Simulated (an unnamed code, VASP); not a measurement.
## Cross-check of GaCl (linear Ga-Cl chain) between VASP and the unnamed code

One calculation is typed for both programs; each brings its own data sets. How far apart do they land? The structure shown is the end of the unnamed-code relaxation below.

Main program and level: unnamed code; plane waves, with VASP 6.6.1 beside it; PBE.

### 1. Starting point

The cell holds 2 atoms: 1 Ga and 1 Cl. Its edges and angles: a = 7.500 Å, b = 7.500 Å, c = 5.309 Å, α = 90.0°, β = 90.0°, γ = 90.0°. Vacuum lies along a and b. The structure's axis is c.

### 2. The unnamed code: relaxation, PBE

The unnamed code runs on its default PAW (the set named soft_2) files.

This run makes the geometry at which the two programs are then compared.

input.yaml reads:

```yaml
crystal:
  lattice:
    - [7.5, 0.0, 0.0]
    - [0.0, 7.5, 0.0]
    - [0.0, 0.0, 4.3456]
  atoms:
    - { symbol: Ga, position: [0.5, 0.5, 0.0], spin: 0.5 }
    - { symbol: Cl, position: [0.5, 0.5, 0.5] }
magnetization:
  spin_polarized: true
kpoints:
  mp_grid: { grid: [1, 1, 19] }
scf:
  occupations: { method: fermi_dirac, width: 0.05 }
hamiltonian:
  xc: pbe
relax:
  cell: { fix: [a, b, alpha, beta, gamma] }
  max_steps: 60
```

On the command line:

```bash
$ dft run input.yaml --threads 4 --pin off --max-ram 8192MiB --backend cpu --events-out ev --progress --plain --runs-dir out
```

Numbers of over 12 decimals in the logs are rounded to 6 here.

Log:

```text
Engine: dft, aarch64-unknown-linux-gnu
Pseudopotentials: kind: paw
Pseudopotential: Ga, paw, valence charge 13, recommended cutoff 420 eV (normal), Ga.paw
Pseudopotential: Cl, paw, valence charge 7, recommended cutoff 420 eV (normal), Cl.paw
Functional definition: PBE
  parameter kappa = 0.804
  parameter beta = 0.066725
  exchange = pbe_x(kappa = kappa, mu = beta*pi^2/3)
  correlation = pbe_c(beta = beta)
Crystal: 2 atoms, lattice volume = 244.440 Å³
Basis set: ecut = 420 eV, 4823 PW (Γ), exchange–correlation on 108×108×60 points (8 copies of the dense FFT grid, shifted against one another)
Bands: 15, of which v1, the nominal top of the filled ones, is band 10 counted from 1 (9 counted from 0)
Symmetry: 16 space group operations
Space group: P4/mmm (ITA 123), of the structure as read, at distance tolerance 6.3e-5 Å
Magnetic group: BNS 123.339 (UNI 999), of the structure as read, at distance tolerance 6.3e-5 Å
k-points: 10 of 19
Non-local potential: Ga, projectors of the file, l = 0: 2, l = 1: 2, l = 2: 3, l = 3: 1
Non-local potential: Cl, projectors of the file, l = 0: 2, l = 1: 2, l = 2: 2
PAW form: soft (Blöchl's): semilocal exchange-correlation on the pseudo side does not see the compensation charge
PAW one-centre angular grid: Ga, 590 points (default); XC on 64 Gauss nodes
PAW one-centre angular grid: Cl, 110 points (default); XC on 64 Gauss nodes
Initial density: superposition of atomic densities (neutral atoms: chi_scale 0, normalization atom)
Starting moments: Σ|m| = 0.5 μB on 1 of 2 sites
Initial wavefunctions: pseudopotential atomic-orbital guess
Functional: x = pbe(κ = 0.804, μ = 0.219515), c = pbe(β = 0.066725)
SCF iter   1: F=—  HF=-4861.908062 eV  |F-HF|=—  |Δ(HF+E_count)|=         —  Δρ=1.70e-2 (↑1.70e-2 ↓1.60e-2)  dr2=1.06e0  dr2_m=5.00e-1  M=0.031 μB ∫|m|=0.036 μB  β_m=0.30  ethr=3.10e-3  ⟨swp⟩=7.0  Hψ=1838  notcnv=0
preconditioner: auto → Resta (q_TF=auto, 1.798 Å⁻¹)  ε∞=1.5  [insulator: Δε(μ)=0.213 eV  Ē_g=14.316 eV  σ=0.050 eV  W_gap=0.77  n_scr=22 (ndim 8)  ℏωp=10.1 eV  f_vac=0.670  D(μ)=0.71/eV (n_scr^D=0)  ε∞_Penn≈1.5  vacuum switching on, ρ_ref=1.5e-2 e/Å³]
spin=Collinear: Resta preconditioning applied to the charge; magnetization (m = ρ↑ − ρ↓) channel mixes plain (no charge-response kernel on spin).
SCF iter   2: F=—  HF=-4861.622381 eV  |F-HF|=—  |Δ(HF+E_count)|=   2.86e-1  Δρ=1.09e-2 (↑1.09e-2 ↓1.07e-2)  dr2=1.46e-1  dr2_m=2.46e-1  M=0.122 μB ∫|m|=0.124 μB  β_m=0.30  ethr=3.10e-3  ⟨swp⟩=2.3  Hψ=629  notcnv=0  defer=7
SCF iter   3: F=—  HF=-4861.588916 eV  |F-HF|=—  |Δ(HF+E_count)|=   3.35e-2  Δρ=7.58e-3 (↑7.50e-3 ↓7.58e-3)  dr2=1.50e-2  dr2_m=1.23e-1  M=0.126 μB ∫|m|=0.129 μB  β_m=0.30  ethr=7.32e-4  ⟨swp⟩=2.4  Hψ=465  notcnv=0  defer=7
SCF iter   4: F=—  HF=-4861.590311 eV  |F-HF|=—  |Δ(HF+E_count)|=   1.39e-3  Δρ=5.30e-3 (↑5.17e-3 ↓5.30e-3)  dr2=5.77e-4  dr2_m=6.13e-2  M=0.133 μB ∫|m|=0.136 μB  β_m=0.30  ethr=7.49e-5  ⟨swp⟩=2.1  Hψ=568  notcnv=0  defer=6
SCF iter   5: F=—  HF=-4861.593019 eV  |F-HF|=—  |Δ(HF+E_count)|=   2.71e-3  Δρ=3.76e-3 (↑3.64e-3 ↓3.76e-3)  dr2=5.91e-5  dr2_m=3.06e-2  M=0.141 μB ∫|m|=0.144 μB  β_m=0.30  ethr=2.89e-6  ⟨swp⟩=2.1  Hψ=437  notcnv=0  defer=6
SCF iter   6: F=—  HF=-4861.594443 eV  |F-HF|=—  |Δ(HF+E_count)|=   1.42e-3  Δρ=2.63e-3 (↑2.60e-3 ↓2.63e-3)  dr2=4.16e-6  dr2_m=1.53e-2  M=0.148 μB ∫|m|=0.152 μB  β_m=1.00  ethr=2.96e-7  ⟨swp⟩=2.0  Hψ=547  notcnv=0  defer=6
SCF iter   7: F=—  HF=-4861.591736 eV  |F-HF|=—  |Δ(HF+E_count)|=   2.71e-3  Δρ=1.38e-4 (↑1.38e-4 ↓1.32e-4)  dr2=8.55e-7  dr2_m=4.09e-5  M=0.172 μB ∫|m|=0.177 μB  β_m=1.00  ethr=2.08e-8  ⟨swp⟩=3.9  Hψ=663  notcnv=0  defer=6
SCF iter   8: F=—  HF=-4861.594261 eV  |F-HF|=—  |Δ(HF+E_count)|=   2.53e-3  Δρ=1.12e-4 (↑1.12e-4 ↓1.09e-4)  dr2=1.98e-6  dr2_m=2.69e-5  M=0.191 μB ∫|m|=0.197 μB  β_m=1.00  ethr=4.28e-9  ⟨swp⟩=3.9  Hψ=724  notcnv=0  defer=6
SCF iter   9: F=—  HF=-4861.595542 eV  |F-HF|=—  |Δ(HF+E_count)|=   1.28e-3  Δρ=7.53e-5 (↑7.53e-5 ↓7.43e-5)  dr2=9.15e-7  dr2_m=1.23e-5  M=0.202 μB ∫|m|=0.211 μB  β_m=1.00  ethr=4.28e-9  ⟨swp⟩=3.1  Hψ=617  notcnv=0  defer=6
SCF iter  10: F=—  HF=-4861.596167 eV  |F-HF|=—  |Δ(HF+E_count)|=   6.25e-4  Δρ=4.49e-5 (↑4.47e-5 ↓4.49e-5)  dr2=1.16e-7  dr2_m=4.45e-6  M=0.209 μB ∫|m|=0.218 μB  β_m=1.00  ethr=4.28e-9  ⟨swp⟩=3.0  Hψ=580  notcnv=0  defer=6
[...]
spin-set hold released at iteration 11 (site moments contracting): the magnetisation degrees of freedom join the quasi-Newton model from the next iteration; the mixer history was flushed
[...]
Crystal: 2 atoms, lattice volume = 298.645 Å³
Basis set: ecut = 420 eV, 5913 PW (Γ), exchange–correlation on 108×108×72 points (8 copies of the dense FFT grid, shifted against one another)
[...]
preconditioner: auto → Resta (q_TF=auto, 1.739 Å⁻¹)  ε∞=1.5  [insulator: Δε(μ)=2.307 eV  Ē_g=13.896 eV  σ=0.050 eV  W_gap=1.00  n_scr=30 (ndim 8)  ℏωp=9.6 eV  f_vac=0.711  D(μ)=0.00/eV (n_scr^D=0)  ε∞_Penn≈1.5  vacuum switching on, ρ_ref=1.4e-2 e/Å³]
spin=Collinear: Resta preconditioning applied to the charge; magnetization (m = ρ↑ − ρ↓) channel mixes plain (no charge-response kernel on spin).
[...]
the starting moments were not kept: the SCF closed with an absolute magnetisation of 7.4e-7 μB, where they sum to 0.5 μB in size (1 site). That is at most 0.1 of that sum. Measured as dr2_m measures the in/out step, that magnetisation stands 1.1e-13 eV from none, at or under the dr2_threshold of 1.0e-7 eV: it is no larger than a step whose dr2_m would equal this threshold.
SCF 8 converged in 7 iterations: F = -4863.230337 eV  dr2 = 6.35e-12
relax step   8: F+E_penalty+E_count = -4863.23033697 eV  Δ(F+E_penalty+E_count) = -1.215e-3 eV  max|allowed force component| = 3.865e-29 eV/Å  Δτ_max = 0.0000 Å  P = +0.025 GPa  Ω = 298.645 Å³  energy of the carried Pulay correction = -2.976e-5 eV  fix = [a, b, alpha, beta, gamma]  reactions: a +0.017, b +0.017 GPa  (7 SCF iters, dr2 threshold 1.05e-7 eV, accepted)
[...]
SCF iter   1: F=—  HF=-4863.228287 eV  |F-HF|=—  |Δ(HF+E_count)|=         —  Δρ=3.84e-5 (↑3.84e-5 ↓3.84e-5)  dr2=4.16e-7  dr2_m=1.67e-12  M=0.000 μB ∫|m|=0.000 μB  β_m=0.30  ethr=5.93e-7  ⟨swp⟩=3.0  Hψ=2316  notcnv=0
preconditioner: auto → Resta (q_TF=auto, 1.739 Å⁻¹)  ε∞=1.5  [insulator: Δε(μ)=2.307 eV  Ē_g=13.905 eV  σ=0.050 eV  W_gap=1.00  n_scr=30 (ndim 8)  ℏωp=9.6 eV  f_vac=0.711  D(μ)=0.00/eV (n_scr^D=0)  ε∞_Penn≈1.5  vacuum switching on, ρ_ref=1.4e-2 e/Å³]
spin=Collinear: Resta preconditioning applied to the charge; magnetization (m = ρ↑ − ρ↓) channel mixes plain (no charge-response kernel on spin).
SCF iter   2: F=—  HF=-4863.229118 eV  |F-HF|=—  |Δ(HF+E_count)|=   8.32e-4  Δρ=2.68e-5 (↑2.68e-5 ↓2.68e-5)  dr2=1.88e-7  dr2_m=9.06e-13  M=0.000 μB ∫|m|=0.000 μB  β_m=0.57  ethr=2.08e-9  ⟨swp⟩=2.0  Hψ=449  notcnv=0
SCF iter   3: F=—  HF=-4863.230282 eV  |F-HF|=—  |Δ(HF+E_count)|=   1.16e-3  Δρ=3.93e-6 (↑3.93e-6 ↓3.93e-6)  dr2=1.43e-8  dr2_m=6.67e-14  M=0.000 μB ∫|m|=0.000 μB  β_m=0.59  ethr=9.40e-10  ⟨swp⟩=3.3  Hψ=586  notcnv=0
SCF iter   4: F=—  HF=-4863.230328 eV  |F-HF|=—  |Δ(HF+E_count)|=   4.53e-5  Δρ=9.87e-7 (↑9.85e-7 ↓9.87e-7)  dr2=2.30e-9  dr2_m=2.39e-14  M=0.000 μB ∫|m|=0.000 μB  β_m=0.61  ethr=7.13e-11  ⟨swp⟩=3.0  Hψ=648  notcnv=0
SCF iter   5: F=—  HF=-4863.230331 eV  |F-HF|=—  |Δ(HF+E_count)|=   3.75e-6  Δρ=2.72e-7 (↑2.72e-7 ↓2.72e-7)  dr2=3.55e-10  dr2_m=5.62e-15  M=0.000 μB ∫|m|=0.000 μB  β_m=0.69  ethr=1.15e-11  ⟨swp⟩=2.5  Hψ=510  notcnv=0
SCF iter   6: F=—  HF=-4863.230367 eV  |F-HF|=—  |Δ(HF+E_count)|=   3.54e-5  Δρ=1.23e-7 (↑1.23e-7 ↓1.23e-7)  dr2=2.37e-10  dr2_m=8.20e-16  M=0.000 μB ∫|m|=0.000 μB  β_m=0.69  ethr=1.77e-12  ⟨swp⟩=3.0  Hψ=580  notcnv=0
SCF iter   7: F=—  HF=-4863.230367 eV  |F-HF|=—  |Δ(HF+E_count)|=   1.92e-8  Δρ=6.89e-8 (↑6.89e-8 ↓6.88e-8)  dr2=8.54e-11  dr2_m=1.02e-15  M=0.000 μB ∫|m|=0.000 μB  β_m=0.84  ethr=1.19e-12  ⟨swp⟩=2.0  Hψ=380  notcnv=0
SCF iter   8: F=—  HF=-4863.230367 eV  |F-HF|=—  |Δ(HF+E_count)|=  4.15e-10  Δρ=7.70e-8 (↑7.70e-8 ↓7.69e-8)  dr2=8.41e-11  dr2_m=4.72e-16  M=0.000 μB ∫|m|=0.000 μB  β_m=0.82  ethr=1.00e-12  ⟨swp⟩=2.0  Hψ=332  notcnv=0
SCF iter   9: F=—  HF=-4863.230367 eV  |F-HF|=—  |Δ(HF+E_count)|=  3.58e-10  Δρ=5.54e-8 (↑5.52e-8 ↓5.54e-8)  dr2=2.91e-11  dr2_m=6.65e-16  M=0.000 μB ∫|m|=0.000 μB  β_m=0.91  ethr=1.00e-12  ⟨swp⟩=2.0  Hψ=326  notcnv=0
SCF iter  10: F=-4863.230367 eV  HF=-4863.230367 eV  |F-HF|=1.82e-12  |Δ(HF+E_count)|=  6.91e-11  Δρ=2.89e-8 (↑2.88e-8 ↓2.89e-8)  dr2=7.94e-12  dr2_m=3.34e-16  M=0.000 μB ∫|m|=0.000 μB  ethr=1.00e-12  ⟨swp⟩=4.9  Hψ=1006  notcnv=0
the starting moments were not kept: the SCF closed with an absolute magnetisation of 3.3e-9 μB, where they sum to 0.5 μB in size (1 site). That is at most 0.1 of that sum. Measured as dr2_m measures the in/out step, that magnetisation stands 2.3e-18 eV from none, at or under the dr2_threshold of 2.0e-11 eV: it is no larger than a step whose dr2_m would equal this threshold.
SCF 9 converged in 10 iterations: F = -4863.230367 eV  dr2 = 7.94e-12
relax step   9: F+E_penalty+E_count = -4863.23036682 eV  Δ(F+E_penalty+E_count) = -2.985e-5 eV  max|allowed force component| = 5.522e-30 eV/Å  Δτ_max = 0.0000 Å  P = +0.025 GPa  Ω = 298.645 Å³  fix = [a, b, alpha, beta, gamma]  reactions: a +0.016, b +0.016 GPa  stress off target by 4.07e-2 GPa on what of the cell is left free  SCF on the basis re-selected at this cell (its energy is not comparable with the rows above)  (10 SCF iters)
basis re-selected at this cell: Δ(F+E_penalty+E_count) = -2.985e-5 eV, ΔP = -0.000 GPa vs the last step (what re-selecting the basis moved, of the pressure what is left beyond the Pulay correction that the steps carried, after the strain that the cell walked since its last selection, with what the two solves' SCF thresholds leave and, on support functions, any second-order correction that the steps lacked; it is no m [...]
SCF converged after 10 iterations
Magnetization: 0.0000 μB (10.0000 up, 10.0000 down)
Absolute magnetization: 0.0000 μB (∫|ρ↑−ρ↓|, with the PAW one-centre terms)
Spin contamination: 0.0000 ħ² per cell (⟨S²⟩ above its minimum at these occupations)
Per-site moments (μB) at R_I (Å): [(-1.721908161054297e-10, 1.095031), (1.2494086015252757e-9, 1.095031)]
Free energy (F): -4863.230367 eV
Harris-Foulkes:  -4863.230367 eV  (|F-HF|=1.82e-12)
Internal energy: -4863.230367 eV  (E = F + TS)
E sigma→0 (E₀):  -4863.230367 eV
Fermi energy:    -2.207027 eV
--- Per-component energies (eV) ---
  E_band       = -260.689636
  E_kinetic    = 272.222379
  E_local      = -4150.882249  (includes V_loc(G=0)·N_el)
  E_nonlocal   = 448.226210
  E_hartree    = 1871.322653
  E_xc         = -175.257947
  E_vxc        = -177.784506  (∫ρ·V_xc dr)
  E_paw        = -2640.446871  (= ΣΔE_a)
  E_vpaw       = -395.116633  (= ΣTr[D̂ρ^β])
  E_aug_tail   = -0.000021  (compensation charges beyond the density's cutoff)
  E_ewald      = -488.414521
  E_smearing   = -0.000000  (= −TS)
  E_closure    = -0.000000  (closes the sum)
  Σ components = -4863.230367   (vs F -4863.230367, Δ=0.00e0)
--- Forces (eV/Å), atoms counted from 1 ---
  atom   1  Ga     0.00000000     0.00000000     0.00000000
  atom   2  Cl     0.00000000     0.00000000     0.00000000
  max |Σ_I F_I| component: 2.37e-29 eV/Å
--- Stress (GPa, compression-positive) ---
        0.016479       0.000000       0.000000
        0.000000       0.016479       0.000000
        0.000000       0.000000       0.040709
  P = ⅓ Tr σ = 0.0246 GPa (0.246 kbar)
--- Relaxed structure (7 steps of the walk, 7 accepted, 2 SCFs on fresh bases) ---
  F+E_penalty+E_count = -4863.23036682 eV   max|allowed force component| = 5.522e-30 eV/Å   (the final SCF, on the basis selected at the relaxed cell)
  cell:  # Å, volume = 298.6449 Å³
    - [7.5, 0.0, 0.0]
    - [0.0, 7.5, 0.0]
    - [0.0, 0.0, 5.309243]
  atoms:
    - { symbol: Ga, position: [0.5, 0.5, 0.0] }
    - { symbol: Cl, position: [0.5, 0.5, 0.5] }
```

Run time: 18 s. Hardware: 4 threads of Arm Neoverse V1, shared host.

[end of part 1 of 2]

[Lines on the potential files, build, host, timing and source positions are cut from VASP's logs without a mark.]

[Logs are printed without paths, hosts, clocks, repeated set-up lines and the standing remarks that a program may print on its own settings, such as how far it seeks lower states.]

[Hosts, paths, dates, database ids (printed as entryN), source tags and the programs' standing remarks are cut or masked in the printed files.]

[VASP runs that did not converge can be left out without a line of their own.]
